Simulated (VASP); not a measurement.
A run of VASP 6.6.1 is set up as follows.

Contents of INCAR:

```
SYSTEM = BaP
PREC     = Accurate       ! precision mode
ENCUT    = 520            ! plane-wave cutoff, eV
EDIFF    = 1E-7           ! SCF threshold, eV
ISMEAR   = 1              ! smearing method
SIGMA    = 0.0271         ! smearing width, eV
LREAL    = .False.        ! projectors in reciprocal space
LASPH    = .True.         ! aspherical terms in the spheres
NELM     = 80             ! most SCF steps
ALGO     = Normal         ! electronic algorithm
ISIF     = 2              ! what is computed and relaxed
LWAVE    = .False.        ! write WAVECAR
LCHARG   = .False.        ! write CHGCAR
GGA      = PE             ! functional
NBANDS   = 23             ! bands
```

KPOINTS

```
regular mesh
0
Gamma
  5 5 3
  0 0 0
```

File POSCAR:

```
BaP
1.0
    4.1886420000      0.0000000000      0.0000000000
   -2.0943210000      3.6274720000      0.0000000000
    0.0000000000      0.0000000000      6.8020140000
Ba P
2 2
Direct
    0.3333300000      0.6666700000      0.0000000000
    0.6666600000      0.3333300000      0.5000000000
    0.3333300000      0.6666700000      0.3775000000
    0.6666600000      0.3333300000      0.8775000000
```

Potentials or basis: VASP PAW PBE potentials, release 64 (Ba_sv, P).

The run is started by

```console
$ cat potpaw_PBE.64/Ba_sv/POTCAR potpaw_PBE.64/P/POTCAR > POTCAR
$ mpirun -np 1 vasp_std > vasp.out
```

Question: Predict the pressure.

Answer: 36.6 GPa.

Question: Predict the band gap on the k mesh.

Answer: None (metal or under the smearing width).

Question: What does it give for the largest force?

Answer: 0.124 eV/Å.

Forces in eV/Å, atoms in the order of the input:
```
Ba   0.000  0.000 -0.124
Ba   0.000  0.000 -0.124
P    0.000  0.000  0.124
P    0.000  0.000  0.124
```

Caveat: the pressure on the cell as given is tens of GPa. Spin-orbit coupling is left out, which matters for the levels of Ba.

Run time: the PBE single point behind this (4 atoms in its input) needed 30 s (wall time) on one MPI rank of AMD EPYC 9R45 (Zen 5). The host was shared with other jobs.
